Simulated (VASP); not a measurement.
Write the native input for VASP 6.6.1 that does the following.

| Item | Value |
| --- | --- |
| Task | relaxation of cell and atoms |
| Functional | PBE |
| Potentials or basis | VASP PAW PBE potentials, release 64 (Nb_sv, Si, O) |
| Cutoff | 520 eV |
| k mesh | 6 × 6 × 6 |
| Occupations | gaussian, width 0.15 eV |
| Spin | no spin polarisation |
| Further INCAR settings | PREC = Normal; ALGO = Fast; EDIFF = 0.0001; IBRION = 2; EDIFFG = -0.08; NSW = 24; ISIF = 3 |

The structure of Nb2SiO2 lies in POSCAR:

```
Nb2SiO2
1.0
   -1.7615058800      1.7615058800      5.5000868000
    1.7615058800     -1.7615058800      5.5000868000
    1.7615058800      1.7615058800     -5.5000868000
Nb Si O
2 1 2
Direct
    0.1420505000      0.1420505000      0.0000000000
    0.8579495000      0.8579495000      0.0000000000
    0.5000000000      0.5000000000      0.0000000000
    0.6332039800      0.6332039800      0.0000000000
    0.3667960200      0.3667960200      0.0000000000
```

The cell was built by a generator and needn't be a form met in nature.

These files were run (other wordings do the same):

INCAR

```
SYSTEM = Nb2SiO2
PREC = Normal
ENCUT = 520
EDIFF = 1E-4
ISMEAR = 0
SIGMA = 0.15
LREAL = .FALSE.
LASPH = .TRUE.
NELM = 60
ALGO = Fast
ISIF = 3
LWAVE = .FALSE.
LCHARG = .FALSE.
GGA = PE
IBRION = 2
NSW = 24
EDIFFG = -0.08
```

KPOINTS

```
regular mesh
0
G
  6 6 6
  0 0 0
```

Potentials or basis: VASP PAW PBE potentials, release 64 (Nb_sv, Si, O).

Launch:

```console
$ cat potpaw_PBE.64/Nb_sv/POTCAR potpaw_PBE.64/Si/POTCAR potpaw_PBE.64/O/POTCAR > POTCAR
$ mpirun -np 1 vasp_std > vasp.out
```

It gave:

The relaxed volume is 11.79 Å³/atom. The relaxed cell is a = 7.279 Å, b = 7.279 Å, c = 7.279 Å, α = 156.98°, β = 156.98°, γ = 32.78°. The space group after relaxing (to 0.05 Å) is I4/mmm (No. 139), the energy gained by relaxing is 1242.6 meV/atom and the ionic steps are 19. The pressure after relaxing is -0.1 GPa, the largest force after relaxing is 0.034 eV/Å and the band gap on the k mesh is none (metal or under the smearing width).

Caveat: the k mesh is coarse (spacing up to 0.42 Å⁻¹), so the values aren't converged; the relaxation stopped at a loose force limit of 0.08 eV/Å, so its end isn't a converged minimum.

It took 15 min on 1 thread of Intel(R) Xeon(R) Platinum 8488C (Sapphire Rapids), with other jobs on the host, peak memory 0.25 GiB.
